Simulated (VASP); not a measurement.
# Nd2SeO2: phonons from a supercell

Aim: the phonon dispersion and thermal properties of Nd2SeO2. The start is a cell from a database of measured crystal structures.

Main program and level: VASP 6.6.1; LDA, 4f electrons in the core; plane waves and PAW (Nd_3, Se, O).

## Step 1: The structure

Symmetry: P-3m1, No. 164, trigonal system. The conventional cell has a = 3.975 Å, b = 3.975 Å, c = 6.985 Å, α = 90.00°, β = 90.00°, γ = 120.00°. Nearest to Nd lie 4 O at 2.31 to 2.38 Å and 3 Se at 3.06 Å. Nearest to Se lie 6 Nd at 3.06 Å. Nearest to O lie 4 Nd at 2.31 to 2.38 Å. Farther neighbours and most contacts between anions are not listed.

## Step 2: Relax the host

First cell and atoms are relaxed at a raised cutoff, so that later runs start from this functional's own cell.

File INCAR:

```
SYSTEM = Nd2SeO2
PREC = Accurate
ENCUT = 520
EDIFF = 1E-06
NELM = 120
ISMEAR = 0
SIGMA = 0.05
LREAL = .FALSE.
ALGO = Normal
GGA = CA
NBANDS = 26
LORBIT = 11
LWAVE = .FALSE.
LCHARG = .FALSE.
KPAR = 4
IBRION = 2
NSW = 40
ISIF = 3
EDIFFG = -0.02
POTIM = 0.4
```

File POSCAR:

```
Nd2SeO2
1.0
    3.9750000000      0.0000000000      0.0000000000
   -1.9875000000      3.4424509800      0.0000000000
    0.0000000000      0.0000000000      6.9850000000
Nd Se O
2 1 2
Direct
    0.6666666667      0.3333333333      0.7100000000
    0.3333333333      0.6666666667      0.2900000000
    0.0000000000      0.0000000000      0.0000000000
    0.6666666667      0.3333333333      0.3800000000
    0.3333333333      0.6666666667      0.6200000000
```

File KPOINTS:

```
Automatic mesh
0
Gamma
6 6 3
0 0 0
```

PAW data sets: Nd_3, Se and O (PBE family, release 64).

Launch:

```
$ mpirun -np 4 vasp_std
```

What it wrote:

```text
[banner, memory and clock lines left out]
running    4 mpi-ranks, on    1 nodes
 distrk:  each k-point on    1 cores,    4 groups
 distr:  one band on    1 cores,    1 groups

 POSCAR found type information on POSCAR NdSeO
 POSCAR found :  3 types and       5 ions
|                                                                             |
|               ----> ADVICE to this user running VASP <----                  |
|                                                                             |
|     You enforced a specific xc type in the INCAR file but a different       |
|     [... a line on the potential file left out ...]
|     I HOPE YOU KNOW WHAT YOU ARE DOING!                                     |
|                                                                             |

 LDA part: xc-table for (Slater(with rela. corr.)+CA(PZ))
 , standard interpolation
 POSCAR, INCAR and KPOINTS ok, starting setup
 FFT: planning ... GRIDC
 FFT: planning ... GRID_SOFT
 FFT: planning ... GRID
 WAVECAR not read
 entering main loop
       N       E                     dE             d eps       ncg     rms          rms(c)
DAV:   1     0.310435179076E+03    0.31044E+03   -0.20257E+04   884   0.146E+03
DAV:   2    -0.218028807643E+02   -0.33224E+03   -0.32472E+03  1048   0.351E+02
DAV:   3    -0.458212113266E+02   -0.24018E+02   -0.23930E+02  1276   0.905E+01
DAV:   4    -0.467965603982E+02   -0.97535E+00   -0.97428E+00  1350   0.150E+01
DAV:   5    -0.468160545847E+02   -0.19494E-01   -0.19492E-01  1254   0.187E+00    0.151E+01
DAV:   6    -0.420748454979E+02    0.47412E+01   -0.27075E+01   970   0.299E+01    0.806E+00
DAV:   7    -0.419800821093E+02    0.94763E-01   -0.30988E+00  1126   0.104E+01    0.425E+00
DAV:   8    -0.418968646725E+02    0.83217E-01   -0.60151E-01  1018   0.466E+00    0.116E+00
DAV:   9    -0.418747442758E+02    0.22120E-01   -0.16489E-01  1360   0.252E+00    0.342E-01
DAV:  10    -0.418752600014E+02   -0.51573E-03   -0.21950E-02  1028   0.892E-01    0.131E-01
DAV:  11    -0.418754262243E+02   -0.16622E-03   -0.14551E-03  1288   0.204E-01    0.105E-01
DAV:  12    -0.418752964384E+02    0.12979E-03   -0.11752E-03  1380   0.235E-01    0.197E-02
DAV:  13    -0.418752990905E+02   -0.26520E-05   -0.12107E-04  1052   0.642E-02    0.117E-02
DAV:  14    -0.418752983369E+02    0.75358E-06   -0.17556E-05  1168   0.225E-02    0.378E-03
DAV:  15    -0.418752990427E+02   -0.70581E-06   -0.37092E-06   946   0.112E-02
   1 F= -.41875299E+02 E0= -.41875299E+02  d E =-.418753E+02
 curvature:   0.00 expect dE= 0.000E+00 dE for cont linesearch  0.000E+00
 trial: gam= 0.00000 g(F)=  0.125E-01 g(S)=  0.607E-01 ort = 0.000E+00 (trialstep = 0.100E+01)
 search vector abs. value=  0.732E-01
 bond charge predicted
       N       E                     dE             d eps       ncg     rms          rms(c)
DAV:   1    -0.422120809150E+02   -0.33678E+00   -0.11900E+01   904   0.258E+01    0.376E+00
DAV:   2    -0.419669371703E+02    0.24514E+00   -0.12129E+00  1062   0.686E+00    0.143E+00
DAV:   3    -0.419039568085E+02    0.62980E-01   -0.13766E-01  1222   0.296E+00    0.572E-01
DAV:   4    -0.418978866255E+02    0.60702E-02   -0.11584E-01  1506   0.181E+00    0.406E-01
DAV:   5    -0.418985237627E+02   -0.63714E-03   -0.38022E-03  1128   0.427E-01    0.296E-01
DAV:   6    -0.419007030362E+02   -0.21793E-02   -0.83470E-04  1452   0.188E-01    0.151E-01
DAV:   7    -0.419013982375E+02   -0.69520E-03   -0.16932E-03  1294   0.279E-01    0.490E-02
DAV:   8    -0.419014066535E+02   -0.84160E-05   -0.16517E-04  1296   0.684E-02    0.343E-02
DAV:   9    -0.419014073085E+02   -0.65503E-06   -0.29498E-06  1058   0.111E-02
   2 F= -.41901407E+02 E0= -.41901407E+02  d E =-.261083E-01
[... from here on, the cycles between the ionic steps are left out ...]
   3 F= -.41904113E+02 E0= -.41904113E+02  d E =-.288139E-01
   4 F= -.41913262E+02 E0= -.41913262E+02  d E =-.914856E-02
   5 F= -.41914062E+02 E0= -.41914062E+02  d E =-.994905E-02
   6 F= -.41915579E+02 E0= -.41915579E+02  d E =-.151670E-02
   7 F= -.41916009E+02 E0= -.41916009E+02  d E =-.194710E-02
   8 F= -.41916031E+02 E0= -.41916031E+02  d E =-.196900E-02
   9 F= -.41916074E+02 E0= -.41916074E+02  d E =-.431265E-04
 trial-energy change:   -0.000043  1 .order   -0.000041   -0.000285    0.000203
 step:   0.7193(harm=  0.7193)  dis= 0.00015  next Energy=   -41.916114 (dE=-0.833E-04)
 bond charge predicted
       N       E                     dE             d eps       ncg     rms          rms(c)
DAV:   1    -0.419163614322E+02   -0.28799E-03   -0.84429E-03   932   0.686E-01    0.106E-01
DAV:   2    -0.419161723167E+02    0.18912E-03   -0.95963E-04  1174   0.190E-01    0.422E-02
DAV:   3    -0.419161196334E+02    0.52683E-04   -0.11846E-04  1380   0.835E-02    0.168E-02
DAV:   4    -0.419161127002E+02    0.69332E-05   -0.73591E-05  1630   0.474E-02    0.104E-02
DAV:   5    -0.419161134223E+02   -0.72210E-06   -0.26195E-06   986   0.113E-02
  10 F= -.41916113E+02 E0= -.41916113E+02  d E =-.824112E-04
 curvature:  -0.39 expect dE=-0.163E-04 dE for cont linesearch -0.170E-05
 trial: gam= 0.00000 g(F)=  0.223E-04 g(S)=  0.193E-04 ort =-0.331E-04 (trialstep = 0.113E+01)
 search vector abs. value=  0.415E-04
 reached required accuracy - stopping structural energy minimisation
```

Elapsed: 2 min, on 4 MPI ranks of Intel Xeon Platinum 8488C (Sapphire Rapids), shared host; peak memory 0.84 GiB.

Lines that name or quote the potential files are left out of all logs, and their timing lines are given in words.

From OUTCAR (step 2):

```text
ion  position               nearest neighbor table
   1  0.667  0.333  0.710-   4 2.31   5 2.38   5 2.38   5 2.38   3 3.06   3 3.06   3 3.06   2 3.72
                             2 3.72   2 3.72
   2  0.333  0.667  0.290-   5 2.31   4 2.38   4 2.38   4 2.38   3 3.06   3 3.06   3 3.06   1 3.72
                             1 3.72   1 3.72
   3  0.000  0.000  0.000-   1 3.06   2 3.06   2 3.06   1 3.06   1 3.06   2 3.06
   4  0.667  0.333  0.380-   1 2.31   2 2.38   2 2.38   2 2.38
   5  0.333  0.667  0.620-   2 2.31   1 2.38   1 2.38   1 2.38

  LATTYP: Found a hexagonal cell.
 ALAT       =     3.9750000000
 C/A-ratio  =     1.7572327044

 Subroutine GETGRP returns: Found 12 space group operations
 (whereof 12 operations were pure point group operations)

The static configuration has the point symmetry D_3d.

 Found     17 irreducible k-points:

   k-points           NKPTS =     17   k-points in BZ     NKDIM =     17   number of bands    NBANDS=     26

   dimension x,y,z NGX =    30 NGY =   30 NGZ =   54
   dimension x,y,z NGXF=    60 NGYF=   60 NGZF=  108

   ENCUT  =  520.0 eV  38.22 Ry    6.18 a.u.   7.39  7.39 12.99*2*pi/ulx,y,z

   NELECT =      40.0000    total number of electrons

 k-points in reciprocal lattice and weights: Automatic mesh
   0.00000000  0.00000000  0.00000000       0.009
   0.16666667  0.00000000  0.00000000       0.056
   0.33333333 -0.00000000  0.00000000       0.056
   0.50000000  0.00000000  0.00000000       0.028
   0.16666667  0.16666667  0.00000000       0.056
   0.33333333  0.16666667  0.00000000       0.111
   0.33333333  0.33333333  0.00000000       0.019
   0.00000000  0.00000000  0.33333333       0.019
   0.16666667  0.00000000  0.33333333       0.056
[...]
-0.16666667  0.50000000  0.33333333       0.111
   0.33333333  0.33333333  0.33333333       0.037

 average (electrostatic) potential at core
       1 -34.8338       2 -34.8338       3 -53.0360       4 -70.7592       5 -70.7592

 E-fermi :   3.4152

 k-point     1 :       0.0000    0.0000    0.0000
  band No.  band energies     occupation
    ...
     16      -0.3408      2.00000
     17      -0.0601      2.00000
     18       2.4495      2.00000
     19       3.0764      2.00000
     20       3.0764      2.00000
     21       5.6480      0.00000
     22       6.7753      0.00000
     23       6.7753      0.00000
     24       7.5127      0.00000
     25       8.3949      0.00000
    ...

 k-point     2 :       0.1667    0.0000    0.0000
  band No.  band energies     occupation
    ...
     16      -0.0164      2.00000
     17       0.5253      2.00000
     18       2.0732      2.00000
     19       2.3636      2.00000
     20       2.7852      2.00000
     21       6.0981      0.00000
     22       6.9409      0.00000
     23       7.3239      0.00000
     24       8.1296      0.00000
     25       8.1564      0.00000
    ...

 k-point     3 :       0.3333   -0.0000    0.0000
  band No.  band energies     occupation
    ...
     16       0.6949      2.00000
     17       0.7864      2.00000
     18       0.9615      2.00000
     19       1.9923      2.00000
     20       2.4258      2.00000
     21       6.1011      0.00000
     22       7.5406      0.00000
     23       7.8326      0.00000
     24       7.9994      0.00000
     25       8.3299      0.00000
    ...

  Total        0.0341174      0.0341174      0.0129369     -0.0000000      0.0000000     -0.0000000
  in kB        0.5880588      0.5880588      0.2229853     -0.0000000      0.0000000     -0.0000000
  external PRESSURE =       0.4663676 kB  Pullay stress =       0.0000000 kB

  energy-cutoff  :      520.00
  volume of cell :       92.95
      direct lattice vectors                 reciprocal lattice vectors
     3.936244285 -0.000000000  0.000000000     0.254049273  0.146675416  0.000000000
    -1.968122143  3.408887547 -0.000000000     0.000000000  0.293350833  0.000000000
    -0.000000000  0.000000000  6.927416271    -0.000000000  0.000000000  0.144353964

 POSITION                                       TOTAL-FORCE (eV/Angst)
 -----------------------------------------------------------------------------------
      1.96812      1.13630      4.93253        -0.000000      0.000000      0.016201
     -0.00000      2.27259      1.99489         0.000000     -0.000000     -0.016201
      0.00000     -0.00000      0.00000         0.000000      0.000000     -0.000000
      1.96812      1.13630      2.59033        -0.000000      0.000000      0.005098
     -0.00000      2.27259      4.33708         0.000000     -0.000000     -0.005098
 -----------------------------------------------------------------------------------
    total drift:                               -0.000000      0.000000     -0.000000

  FREE ENERGIE OF THE ION-ELECTRON SYSTEM (eV)
  ---------------------------------------------------
  free  energy   TOTEN  =       -41.9161134223 eV

  energy  without entropy=      -41.9161134223  energy(sigma->0) =      -41.91611342

 reached required accuracy - stopping structural energy minimisation

 total charge
# of ion       s       p       d       tot
------------------------------------------
    1        2.093   5.888   0.861   8.843
    2        2.093   5.888   0.861   8.843
    3        1.439   2.509   0.011   3.958
    4        1.551   3.450   0.000   5.001
    5        1.551   3.450   0.000   5.001
--------------------------------------------------
tot          8.727  21.186   1.733  31.646

[... 3 further parts left out ...]
```

CONTCAR:

```
Nd2SeO2
   1.00000000000000
     3.9362442854657029   -0.0000000000000000    0.0000000000000000
    -1.9681221427328515    3.4088875466727555   -0.0000000000000000
    -0.0000000000000000    0.0000000000000000    6.9274162714896432
  Nd              Se              O
     2     1     2
Direct
     0.6666666667000030    0.3333333332999970    0.7120295504916720
     0.3333333332999970    0.6666666667000030    0.2879704495083281
     0.0000000000000000    0.0000000000000000    0.0000000000000000
     0.6666666667000030    0.3333333332999970    0.3739247087278693
     0.3333333332999970    0.6666666667000030    0.6260752912721307
```

The data set Nd_3 holds the 4f electrons frozen in the core, so no f bands or f moments appear. The gap is read on the k-mesh alone, so it is an upper bound where the band edges lie off the mesh. The PAW data sets were made with PBE, a small mismatch for LDA. The run keeps the 12 symmetry operations of its start, so it cannot find a distortion of lower symmetry.

Relaxation path:

| step | energy less that of the first step (eV) | largest force (eV/Å) | pressure (GPa) | volume (Å³) |
| --- | --- | --- | --- | --- |
| 1 | 0.0000 | 0.3948 | -2.66 | 95.58 |
| 2 | -0.0261 | 0.2933 | 1.69 | 92.10 |
| 3 | -0.0288 | 0.3133 | 0.55 | 92.90 |
| 4 | -0.0380 | 0.1443 | 0.20 | 92.90 |
| 5 | -0.0388 | 0.0728 | 0.07 | 92.90 |
| 6 | -0.0403 | 0.0304 | -0.05 | 93.00 |
| 7 | -0.0407 | 0.0179 | -0.18 | 93.10 |
| 8 | -0.0407 | 0.0097 | -0.15 | 93.08 |
| 9 | -0.0408 | 0.0218 | 0.15 | 92.86 |
| 10 | -0.0408 | 0.0162 | 0.05 | 92.95 |

| conventional cell, symmetrised | before | after | change |
| --- | --- | --- | --- |
| a (Å) | 3.975 | 3.936 | -1.0 % |
| b (Å) | 3.975 | 3.936 | -1.0 % |
| c (Å) | 6.985 | 6.927 | -0.8 % |
| volume (Å³/atom) | 19.12 | 18.59 | -2.7 % |

The atoms that moved most (Å, as changes of fractional coordinates times the final cell):

| atom | dx | dy | dz | length |
| --- | --- | --- | --- | --- |
| O4 | 0.000 | 0.000 | -0.042 | 0.042 |
| O5 | 0.000 | 0.000 | 0.042 | 0.042 |
| Nd1 | 0.000 | 0.000 | 0.014 | 0.014 |
| Nd2 | 0.000 | 0.000 | -0.014 | 0.014 |

Final coordinates:

```
Nd Se O
1.0
     3.93624    0.00000    0.00000
    -1.96812    3.40889    0.00000
     0.00000    0.00000    6.92742
Nd Se O
2 1 2
Direct
  0.66667 0.33333 0.71203
  0.33333 0.66667 0.28797
  0.00000 0.00000 0.00000
  0.66667 0.33333 0.37392
  0.33333 0.66667 0.62608
```

A gap read on the k-mesh alone can miss the band edges.

Numbers from this step:

```yaml
electronic_cycles: 73
electrons: 40
free_energy_toten: -41.92 eV
fermi_energy: 3.415 eV
pressure: 0.04664 GPa
labelled_metallic_from_the_levels_on_this_mesh: no
gap_on_the_k_mesh: 1.970 eV
least_direct_gap_on_the_k_mesh: 2.572 eV
```

The run ended after 10 ionic steps, 0.041 eV below its first step, once forces and stress met EDIFFG = -0.02.

[end of part 1 of 5]

[Lines on the potential files, build, host, timing and source positions are cut from VASP's logs without a mark.]

[Logs are printed without paths, hosts, clocks, repeated set-up lines and the standing remarks that a program may print on its own settings, such as how far it seeks lower states.]

[Hosts, paths, dates, database ids (printed as entryN), source tags and the programs' standing remarks are cut or masked in the printed files.]

[Runs that stopped without an error message from VASP are left out.]
